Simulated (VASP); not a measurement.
All values below come from LDA (Ceperley-Alder, Perdew-Zunger), VASP's LDA PAW potentials (set 64) (plane waves; VASP).

VASP input:

**KPOINTS**
```
Regular mesh
0
G
6 6 6
0 0 0
```

### INCAR
```
ALGO = Normal
EDIFF = 1E-6
EDIFFG = -0.02
ENCUT = 620
IBRION = 2
ISIF = 3
ISMEAR = 0
LASPH = .TRUE.
LCHARG = .FALSE.
LREAL = .FALSE.
LWAVE = .FALSE.
NELM = 100
NSW = 40
PREC = Accurate
PSTRESS = 100
SIGMA = 0.05
SYSTEM = CaB6
```

File POSCAR:
```
CaB6
1
    4.0145496312     0.0000000000     0.0000000000
   -0.0000000000     4.0145496312     0.0000000000
   -0.0000000000    -0.0000000000     4.0145496312
Ca B
1 6
Direct
  0.0000000000   0.0000000000   0.0000000000
  0.7993652446   0.5000000000   0.5000000000
  0.5000000000   0.2006347554   0.5000000000
  0.5000000000   0.7993652446   0.5000000000
  0.2006347554   0.5000000000   0.5000000000
  0.5000000000   0.5000000000   0.7993652446
  0.5000000000   0.5000000000   0.2006347554
```

POTCAR, in this order: Ca_sv B (LDA.64 set). Program: vasp_std.

Output

OSZICAR:
```
       N       E                     dE             d eps       ncg     rms          rms(c)
DAV:   1     0.189488541981E+03    0.18949E+03   -0.15336E+04   720   0.171E+03
DAV:   2    -0.476798422731E+02   -0.23717E+03   -0.23124E+03   964   0.367E+02
DAV:   3    -0.561200600588E+02   -0.84402E+01   -0.83603E+01  1028   0.710E+01
DAV:   4    -0.563988621380E+02   -0.27880E+00   -0.27864E+00  1238   0.904E+00
DAV:   5    -0.564011185968E+02   -0.22565E-02   -0.22558E-02   986   0.868E-01    0.107E+01
DAV:   6    -0.506945722566E+02    0.57065E+01   -0.97916E+00   924   0.206E+01    0.513E+00
DAV:   7    -0.497608844898E+02    0.93369E+00   -0.66382E+00   962   0.125E+01    0.145E+00
DAV:   8    -0.497819628296E+02   -0.21078E-01   -0.12436E+00   996   0.705E+00    0.923E-01
DAV:   9    -0.497373287091E+02    0.44634E-01   -0.15779E-01   966   0.221E+00    0.202E-01
DAV:  10    -0.497367379161E+02    0.59079E-03   -0.28690E-02  1140   0.878E-01    0.133E-01
DAV:  11    -0.497368099528E+02   -0.72037E-04   -0.10836E-03   880   0.234E-01    0.781E-02
DAV:  12    -0.497367450570E+02    0.64896E-04   -0.18071E-04   962   0.101E-01    0.310E-02
DAV:  13    -0.497367212042E+02    0.23853E-04   -0.16009E-04   972   0.765E-02    0.376E-03
DAV:  14    -0.497367215816E+02   -0.37736E-06   -0.80061E-06   912   0.221E-02
   1 F= -.45698409E+02 E0= -.45698291E+02  d E =-.456984E+02
```

**OUTCAR**
```
------------------------ aborting loop because EDIFF is reached ----------------------------------------
  FORCE on cell =-STRESS in cart. coord.  units (eV):
  Direction    XX          YY          ZZ          XY          YZ          ZX
  --------------------------------------------------------------------------------------
  Total        4.0336590      4.0336590      4.0336590      0.0000000      0.0000000     -0.0000000
  in kB       99.8847686     99.8847686     99.8847686      0.0000000      0.0000000     -0.0000000
  external PRESSURE =      -0.1152314 kB  Pullay stress =     100.0000000 kB
  volume of cell :       64.70
      direct lattice vectors                 reciprocal lattice vectors
     4.014549631  0.000000000  0.000000000     0.249093944  0.000000000  0.000000000
     0.000000000  4.014549631  0.000000000     0.000000000  0.249093944  0.000000000
     0.000000000  0.000000000  4.014549631     0.000000000  0.000000000  0.249093944
 POSITION                                       TOTAL-FORCE (eV/Angst)
 -----------------------------------------------------------------------------------
      0.00000      0.00000      0.00000         0.000000      0.000000      0.000000
      3.20909      2.00727      2.00727        -0.000066      0.000000     -0.000000
      2.00727      0.80546      2.00727        -0.000000      0.000066      0.000000
      2.00727      3.20909      2.00727         0.000000     -0.000066     -0.000000
      0.80546      2.00727      2.00727         0.000066      0.000000      0.000000
      2.00727      2.00727      3.20909         0.000000      0.000000     -0.000066
      2.00727      2.00727      0.80546        -0.000000      0.000000      0.000066
 -----------------------------------------------------------------------------------
    total drift:                                0.000000     -0.000000      0.000000
  FREE ENERGIE OF THE ION-ELECTRON SYSTEM (eV)
  ---------------------------------------------------
  free  energy   TOTEN  =       -49.7367215816 eV

  energy  without entropy=      -49.7364844147  energy(sigma->0) =      -49.73660300
  enthalpy is  TOTEN    =       -45.6984091883 eV   P V=        4.0383123932

 reached required accuracy - stopping structural energy minimisation
```
(Selected blocks of OUTCAR.)

**OUTCAR**
```
 val. band max:        5.2582681521   @ k =   0.3333   0.0000   0.0000

 cond. band min:       5.3899889765   @ k =   0.5000   0.0000   0.0000


 Fermi energy:         5.3270513708

 k-point     1 :       0.0000    0.0000    0.0000
  band No.  band energies     occupation
      1     -35.0047      2.00000
      2     -16.3156      2.00000
      3     -16.3156      2.00000
      4     -16.3156      2.00000
      5      -9.6109      2.00000
      6      -2.0522      2.00000
      7      -1.4772      2.00000
      8      -1.4772      2.00000
      9      -1.4772      2.00000
     10      -0.0576      2.00000
     11      -0.0576      2.00000
     12       4.9308      2.00000
     13       4.9308      2.00000
     14       4.9308      2.00000
     15       8.1731      0.00000
     16       8.1731      0.00000
     17       8.1731      0.00000
     18       8.7390      0.00000

 k-point     2 :       0.1667    0.0000    0.0000
  band No.  band energies     occupation
      1     -35.0037      2.00000
      2     -16.3410      2.00000
      3     -16.3127      2.00000
      4     -16.3127      2.00000
      5      -9.5120      2.00000
      6      -3.0033      2.00000
      7      -1.3879      2.00000
      8      -1.3879      2.00000
      9      -1.3328      2.00000
     10       0.0499      2.00000
     11       1.0536      2.00000
     12       4.1897      2.00000
     13       4.1897      2.00000
     14       5.0310      2.00000
     15       6.7006      0.00000
     16       8.9145      0.00000
     17       8.9145      0.00000
     18       8.9578      0.00000

 k-point     3 :       0.3333    0.0000    0.0000
  band No.  band energies     occupation
      1     -35.0015      2.00000
      2     -16.3910      2.00000
      3     -16.3068      2.00000
      4     -16.3068      2.00000
      5      -9.2931      2.00000
      6      -4.0693      2.00000
      7      -1.1819      2.00000
      8      -1.1819      2.00000
      9      -1.1738      2.00000
...
```

The compound is CaB6 in the cab6 structure. It was relaxed first under an external pressure of 10 GPa. The band edges in OUTCAR are the extremes on the 6×6×6 mesh only. Bands can cross near X between the mesh points, so the small difference between these edges doesn't show that the compound has a gap in LDA.
